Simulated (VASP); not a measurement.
Given:

```yaml
crystal:
  lattice:
    - [5.13299, 0.00000, 0.00000]
    - [-2.56650, 4.44530, 0.00000]
    - [0.00000, 0.00000, 5.21654]
  atoms:
    - { symbol: K, position: [0.33333, 0.66667, 0.77811] }
    - { symbol: K, position: [0.66667, 0.33333, 0.22189] }
    - { symbol: Pt, position: [0.00000, 0.00000, 0.50000] }
    - { symbol: C, position: [0.00000, 0.00000, 0.87867] }
    - { symbol: C, position: [0.00000, 0.00000, 0.12133] }
```

The numbers are results of r2SCAN meta-GGA, VASP's PBE PAW potentials (set 64) (plane waves; VASP 6.6.1), not measurements. Numerical set-up: 520 eV cut-off, 6×6×5 Γ-centred mesh, tetrahedra with Blöchl corrections, potentials K_sv Pt C.

Problem. Which forces act on the atoms, in eV/Å?

Solution. 
| atom | Fx | Fy | Fz |
|---|---|---|---|
| K1 | 0.000 | 0.000 | -0.001 |
| K2 | 0.000 | 0.000 | 0.001 |
| Pt3 | 0.000 | 0.000 | 0.000 |
| C4 | 0.000 | 0.000 | -0.343 |
| C5 | 0.000 | 0.000 | 0.343 |

Problem. Give the stress tensor in GPa (positive for a compressed cell).

Solution. 
```
-0.01   0.00   0.00
 0.00  -0.01   0.00
 0.00   0.00  -0.80
```
The pressure is its mean diagonal, -0.27 GPa.

The structure comes from a computed database's K2PtC2 entry (P-3m1); how it stands against other phases isn't given here. It was relaxed first.
